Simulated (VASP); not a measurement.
# ScCd (Fm-3m) in VASP: notebook

The runs below take ScCd through relaxation of cell and atoms, with r2SCAN.

All numbers are computed with VASP 6.6.1; they aren't measurements. Logs are shortened: lines on timing, memory, paths and dates and some standing lists are left out, and cuts for length are marked.

## (1) The cell of the first run

The structure is cubic, space group Fm-3m (No. 225). The conventional cell has a = 5.730 Å, b = 5.730 Å, c = 5.730 Å, α = 90.00°, β = 90.00°, γ = 90.00°. Within 3.8 Å of Sc (site symmetry m-3m) lie 6 Cd at 2.87 Å. Cd (site symmetry m-3m) has 6 Sc at 2.87 Å within 3.8 Å.

## (2) Relaxation of cell and atoms, r2SCAN, target pressure 20 GPa, at which the enthalpy is minimised

Input file POSCAR:

```
ScCd
1.0
    0.0000000000      2.8650000000      2.8650000000
    2.8650000000      0.0000000000      2.8650000000
    2.8650000000      2.8650000000      0.0000000000
Sc Cd
1 1
Direct
    0.0000000000      0.0000000000      0.0000000000
    0.5000000000      0.5000000000      0.5000000000
```

Input file INCAR.step1:

```
SYSTEM = ScCd
ALGO = Normal ; EDIFF = 1E-5
EDIFFG = -0.005 ; ENCUT = 550
GGA = PE ; GGA_COMPAT = .FALSE.
IBRION = 2 ; ISIF = 3
ISMEAR = -1 ; LASPH = .TRUE.
LCHARG = .FALSE. ; LREAL = .FALSE.
LWAVE = .TRUE. ; NELM = 120
NELMIN = 4 ; NSW = 100
PREC = Accurate ; SIGMA = 0.05
```

Input file INCAR.step2:

```
SYSTEM = ScCd
ALGO = Normal ; EDIFF = 1E-7
EDIFFG = -0.01 ; ENCUT = 550
GGA_COMPAT = .FALSE. ; IBRION = 2
ISIF = 3 ; ISMEAR = -1
ISTART = 1 ; LASPH = .TRUE.
LCHARG = .FALSE. ; LMIXTAU = .TRUE.
LREAL = .FALSE. ; LWAVE = .FALSE.
METAGGA = R2SCAN ; NELM = 120
NELMIN = 4 ; NSW = 60
PREC = Accurate ; PSTRESS = 200.0
SIGMA = 0.05
```

Input file KPOINTS:

```
k-points
0
G
  8 8 8
  0 0 0
```

Potentials or basis: VASP PAW PBE potentials, release 64 (Sc_sv, Cd).

Started as:

```console
cat potpaw_PBE.64/Sc_sv/POTCAR potpaw_PBE.64/Cd/POTCAR > POTCAR
cp INCAR.step1 INCAR
mpirun -np 1 vasp_std > vasp.out
cp INCAR.step2 INCAR
mpirun -np 1 vasp_std > vasp.out
```

OUTCAR:

```text
SYSTEM = ScCd
   EDIFF = 1E-7
   EDIFFG = -0.01
   ENCUT = 550
   IBRION = 2
   ISIF = 3
   ISMEAR = -1
   ISTART = 1
   LASPH = .TRUE.
   LREAL = .FALSE.
   METAGGA = R2SCAN
   NELM = 120
   NELMIN = 4
   NSW = 60
   PREC = Accurate
   PSTRESS = 200.0

 ion  position               nearest neighbor table
   1  0.000  0.000  0.000-   2 2.87   2 2.87   2 2.87   2 2.87   2 2.87   2 2.87
   2  0.500  0.500  0.500-   1 2.87   1 2.87   1 2.87   1 2.87   1 2.87   1 2.87

  LATTYP: Found a face centered cubic cell.
 ALAT       =     5.7300000000

  Lattice vectors:

 A1 = (   0.0000000000,   2.8650000000,   2.8650000000)
 A2 = (   2.8650000000,   0.0000000000,   2.8650000000)
 A3 = (   2.8650000000,   2.8650000000,   0.0000000000)

Analysis of symmetry for initial positions (statically):
=====================================================================
 Subroutine PRICEL returns:
 Original cell was already a primitive cell.

 Routine SETGRP: Setting up the symmetry group for a
 face centered cubic supercell.

 Subroutine GETGRP returns: Found 48 space group operations
 (whereof 48 operations were pure point group operations)
 out of a pool of 48 trial point group operations.

The static configuration has the point symmetry O_h .

Analysis of symmetry for dynamics (positions and initial velocities):
=====================================================================
 Subroutine PRICEL returns:
 Original cell was already a primitive cell.

 Routine SETGRP: Setting up the symmetry group for a
 face centered cubic supercell.

 Subroutine GETGRP returns: Found 48 space group operations
 (whereof 48 operations were pure point group operations)
 out of a pool of 48 trial point group operations.

The dynamic configuration has the point symmetry O_h .

 Subroutine INISYM returns: Found 48 space group operations
 (whereof 48 operations are pure point group operations),
 and found     1 'primitive' translations

----------------------------------------------------------------------------------------

                                     Primitive cell

  volume of cell :      47.0331

  direct lattice vectors                    reciprocal lattice vectors
     0.000000000  2.865000000  2.865000000    -0.174520070  0.174520070  0.174520070
     2.865000000  0.000000000  2.865000000     0.174520070 -0.174520070  0.174520070
     2.865000000  2.865000000  0.000000000     0.174520070  0.174520070 -0.174520070

  length of vectors
     4.051721856  4.051721856  4.051721856     0.302277628  0.302277628  0.302277628

  position of ions in fractional coordinates (direct lattice)
     0.000000000  0.000000000  0.000000000
     0.500000000  0.500000000  0.500000000

  ion indices of the primitive-cell ions
   primitive index   ion index
                 1           1
                 2           2

----------------------------------------------------------------------------------------

 KPOINTS: k-points

Automatic generation of k-mesh.
 Grid dimensions read from file:
 generate k-points for:    8    8    8

 Generating k-lattice:

  Cartesian coordinates                     Fractional coordinates (reciprocal lattice)
    -0.021815009  0.021815009  0.021815009     0.125000000  0.000000000  0.000000000
     0.021815009 -0.021815009  0.021815009     0.000000000  0.125000000  0.000000000
     0.021815009  0.021815009 -0.021815009     0.000000000  0.000000000  0.125000000

  Length of vectors
     0.037784703  0.037784703  0.037784703

  Shift w.r.t. Gamma in fractional coordinates (k-lattice)
     0.000000000  0.000000000  0.000000000

 Subroutine IBZKPT returns following result:
 ===========================================

 Found     29 irreducible k-points:

 Following reciprocal coordinates:
            Coordinates               Weight
  0.000000  0.000000  0.000000      1.000000
  0.125000  0.000000  0.000000      8.000000
  0.250000  0.000000  0.000000      8.000000
  0.375000  0.000000  0.000000      8.000000
  0.500000  0.000000  0.000000      4.000000
  0.125000  0.125000  0.000000      6.000000
[... 16 lines left out ...]
  0.500000  0.250000  0.125000     48.000000
 -0.375000  0.250000  0.125000     24.000000
 [... further k-points ...]
   k-points           NKPTS =     29   k-points in BZ     NKDIM =     29   number of bands    NBANDS=     15
   number of dos      NEDOS =    301   number of ions     NIONS =      2
   total plane-waves  NPLWV =  32768
   dimension x,y,z NGX =    32 NGY =   32 NGZ =   32
   dimension x,y,z NGXF=    64 NGYF=   64 NGZF=   64
   ions per type =               1   1
   NGX,Y,Z   is equivalent  to a cutoff of  13.13, 13.13, 13.13 a.u.
   NGXF,Y,Z  is equivalent  to a cutoff of  26.26, 26.26, 26.26 a.u.
 SYSTEM =  ScCd
   PREC   = accura    normal or accurate (medium, high low for compatibility)
   ISTART =      1    job   : 0-new  1-cont  2-samecut
   ICHARG =      0    charge: 1-file 2-atom 10-const
   ISPIN  =      1    spin polarized calculation?
   LNONCOLLINEAR =      F non collinear calculations
   LSORBIT =      F    spin-orbit coupling
   LASPH  =      T    aspherical Exc in radial PAW
   ENCUT  =  550.0 eV  40.42 Ry    6.36 a.u.   7.75  7.75  7.75*2*pi/ulx,y,z
   NELM   =    120;   NELMIN=  4; NELMDL=  0     # of ELM steps
   EDIFF  = 0.1E-06   stopping-criterion for ELM
   LREAL  =      F    real-space projection
   EDIFFG = -.1E-01   stopping-criterion for IOM
   NSW    =     60    number of steps for IOM
   IBRION =      2    ionic relax: 0-MD 1-quasi-New 2-CG
   NFREE  =      1    steps in history (QN), initial steepest desc. (CG)
   ISIF   =      3    stress and relaxation
   ISYM   =      2    0-nonsym 1-usesym 2-fastsym
   POTIM  = 0.5000    time-step for ionic-motion
   TEBEG  =    0.0;   TEEND  =   0.0 temperature during run
   PSTRESS=  200.0 pullay stress
   NELECT =      23.0000    total number of electrons
   NUPDOWN=      -1.0000    fix difference up-down
   EMIN   =  10.00;   EMAX   =-10.00  energy-range for DOS
   EFERMI =   0.00;   METHOD = LEGACY
   ISMEAR =    -1;   SIGMA  =   0.05  broadening in eV -4-tet -1-fermi 0-gaus
   EFERMI_NEDOS =   21; number of points for ismear=-14 and -15
   IALGO  =     38    algorithm
   IMIX   =      4    mixing-type and parameters
     AMIX     =   0.40;   BMIX     =  1.00
     AMIX_MAG =   1.60;   BMIX_MAG =  1.00
  volume/ion in A,a.u.               =      23.52       158.70
  Fermi-wavevector in a.u.,A,eV,Ry     =   1.289782  2.437334 22.633787  1.663536
  Thomas-Fermi vector in A             =   2.421653
   LORBIT       =      0    0 simple, 1 ext, 2 COOP (PROOUT), +10 PAW based schemes
   METAGGA = R2SCAN    functional components
   LHFCALC =     F    Hartree Fock is set to
   AEXX    =    0.0000 exact exchange contribution
   IVDW    =     0    specifies the selected vdW correction
   LEPSILON=     F    determine dielectric tensor
   LRPA    =     F    only Hartree local field effects (RPA)
 conjugate gradient relaxation of ions
 non-spin polarized calculation
  energy-cutoff  :      550.00
  volume of cell :       47.03
 maximum number of plane-waves:      1411
   NGX = 15   NGY = 15   NGZ = 15

--------------------------------------- Ionic step        1  -------------------------------------------

 number of electron      22.9999995 magnetization

 Free energy of the ion-electron system (eV)
  ---------------------------------------------------
  ext. energy  EPLUGINS =         0.00000000
  ---------------------------------------------------
  free energy    TOTEN  =       -31.21870966 eV

  energy without entropy =      -31.20372059  energy(sigma->0) =      -31.21121512

 E-fermi :   3.1985     XC(G=0): -11.0884

 val. band max:        3.1973973773   @ k =   0.2500   0.0000   0.0000
 cond. band min:       3.2810906247   @ k =   0.5000   0.0000   0.0000
 fundamental gap:      0.0836932474
 Fermi energy:         3.1985384928

 k-point     1 :       0.0000    0.0000    0.0000
  band No.  band energies     occupation
      1     -49.0721      2.00000
      2     -26.7112      2.00000
      3     -26.7112      2.00000
      4     -26.7112      2.00000
      5      -6.3091      2.00000
      6      -6.3091      2.00000
      7      -6.1585      2.00000
      8      -6.1585      2.00000
      9      -6.1585      2.00000
     10      -4.2180      2.00000
     11       4.5736      0.00000
     12       4.5736      0.00000
     13       4.5736      0.00000
     14       5.2326      0.00000
     15       5.2326      0.00000
[... 397 lines left out ...]
 k-point    24 :      -0.3750    0.2500    0.1250
  band No.  band energies     occupation
      1     -49.0679      2.00000
      2     -26.7544      2.00000
      3     -26.7325      2.00000
      4     -26.7260      2.00000
      5      -6.2414      2.00000
      6      -6.1661      2.00000
      7      -6.1125      2.00000
      8      -6.0397      2.00000
      9      -5.9472      2.00000
     10      -0.4967      2.00000
     11       0.7836      2.00000
     12       2.7791      1.99954
     13       3.4963      0.00517
     14       5.3239      0.00000
     15       5.5106      0.00000

 [... further k-points ...]
[... 5 lines left out ...]
  --------------------------------------------------------------------------------------
  -------------------------------------------------------------------------------------
  Total        1.0529298      1.0529298      1.0529298     -0.0000000     -0.0000000      0.0000000
  in kB       35.8679156     35.8679156     35.8679156     -0.0000000     -0.0000000      0.0000000
  external PRESSURE =    -164.1320844 kB  Pullay stress =     200.0000000 kB
[... 213 lines left out ...]
  enthalpy is  TOTEN    =       -25.7623509720 eV   P V=        4.9891342869

--------------------------------------- Ionic step        7  -------------------------------------------

 number of electron      22.9999999 magnetization

 Free energy of the ion-electron system (eV)
  ---------------------------------------------------
  ext. energy  EPLUGINS =         0.00000000
  ---------------------------------------------------
  free energy    TOTEN  =       -30.74033019 eV

  energy without entropy =      -30.72709143  energy(sigma->0) =      -30.73371081

 E-fermi :   4.2880     XC(G=0): -11.9412

 val. band max:        4.2846636687   @ k =  -0.2500   0.5000   0.2500
 cond. band min:       4.3016350567   @ k =   0.5000   0.3750   0.0000
 fundamental gap:      0.0169713880
 Fermi energy:         4.2880224404

 k-point     1 :       0.0000    0.0000    0.0000
  band No.  band energies     occupation
      1     -47.5106      2.00000
      2     -25.1821      2.00000
      3     -25.1821      2.00000
      4     -25.1821      2.00000
      5      -5.7069      2.00000
      6      -5.7069      2.00000
      7      -5.5261      2.00000
      8      -5.5261      2.00000
      9      -5.5261      2.00000
     10      -3.8264      2.00000
     11       5.9298      0.00000
     12       5.9298      0.00000
     13       5.9298      0.00000
     14       6.8597      0.00000
     15       6.8597      0.00000
[... 397 lines left out ...]
 k-point    24 :      -0.3750    0.2500    0.1250
  band No.  band energies     occupation
      1     -47.5003      2.00000
      2     -25.2710      2.00000
      3     -25.2267      2.00000
      4     -25.2145      2.00000
      5      -5.5645      2.00000
      6      -5.4820      2.00000
      7      -5.4271      2.00000
      8      -5.3437      2.00000
      9      -5.1994      2.00000
     10       0.4991      2.00000
     11       1.6029      2.00000
     12       3.7949      1.99990
     13       4.6316      0.00207
     14       6.8094      0.00000
     15       7.0731      0.00000

 [... further k-points ...]
[... 5 lines left out ...]
  --------------------------------------------------------------------------------------
  -------------------------------------------------------------------------------------
  Total        4.9811887      4.9811887      4.9811887     -0.0000000     -0.0000000      0.0000000
  in kB      200.1322957    200.1322957    200.1322957     -0.0000000     -0.0000000      0.0000000
  external PRESSURE =       0.1322957 kB  Pullay stress =     200.0000000 kB
[... 17 lines left out ...]
  FREE ENERGIE OF THE ION-ELECTRON SYSTEM (eV)
  ---------------------------------------------------
  free  energy   TOTEN  =       -30.7403301932 eV

  energy  without entropy=      -30.7270914279  energy(sigma->0) =      -30.73371081

  enthalpy is  TOTEN    =       -25.7624342738 eV   P V=        4.9778959194

 reached required accuracy - stopping structural energy minimisation
```

Wall time 4.6 min (1 thread of Intel Xeon 6975P-C (Granite Rapids), shared host); peak memory 0.22 GiB.

Results:

```yaml
Free_energy: -30.7403 eV
Relaxed_volume: 19.94 Å³/atom
Relaxed_cell: a = 3.835 Å, b = 3.835 Å, c = 3.835 Å, α = 60.00°, β = 60.00°, γ = 60.00°
Space_group_after_relaxing_to_0.1_Å: Fm-3m (No. 225)
Energy_change_on_relaxing_the_run_minimises_the_enthalpy: +239.2 meV/atom
Ionic_steps: 7
Pressure_after_relaxing: 20.0 GPa
Band_gap_on_the_k_mesh: zero (an odd number of electrons rules out a gap without spin polarisation)
```

The path:
```tsv
step	energy change (eV)	largest force (eV/Å)	pressure (GPa)	volume (Å³)
1	0.0000	0.0000	3.59	47.03
2	2.1875	0.0000	59.82	32.47
3	0.4395	0.0000	18.96	40.20
4	0.4708	0.0000	19.80	39.94
5	0.4875	0.0000	20.25	39.80
6	0.4672	0.0000	19.71	39.97
7	0.4784	0.0000	20.01	39.88
```

Final structure:
```
CELL_PARAMETERS angstrom
0.00000 2.71164 2.71164
2.71164 0.00000 2.71164
2.71164 2.71164 0.00000
ATOMIC_POSITIONS crystal
Sc 0.00000 0.00000 0.00000
Cd 0.50000 0.50000 0.50000
```

Levels at points of the mesh, in eV from the Fermi level:
| k point | band 7 | band 8 | band 9 | band 10 | band 11 | band 12 | band 13 | band 14 | band 15 |
| --- | --- | --- | --- | --- | --- | --- | --- | --- | --- |
| (0.00, 0.00, 0.00) | -9.81 | -9.81 | -9.81 | -8.11 | 1.64 | 1.64 | 1.64 | 2.57 | 2.57 |
| (0.50, 0.00, 0.00) | -9.77 | -9.51 | -9.51 | -3.86 | -3.60 | 0.05 | 0.05 | 2.54 | 2.54 |
| (0.50, 0.50, 0.00) | -9.83 | -9.41 | -9.41 | -4.16 | -1.99 | 0.36 | 2.95 | 2.95 | 2.95 |

Caveat: the cell is relaxed towards a set pressure, so the run minimises the enthalpy, not the energy; the volume moved by over 15 % at a fixed basis, so the end points are rough; the PAW data sets were made with another functional, which shifts forces and pressure a little.

(Part 1 of 2 ends here.)

The gap in the log of VASP goes by the Fermi energy; the results here count the filled bands.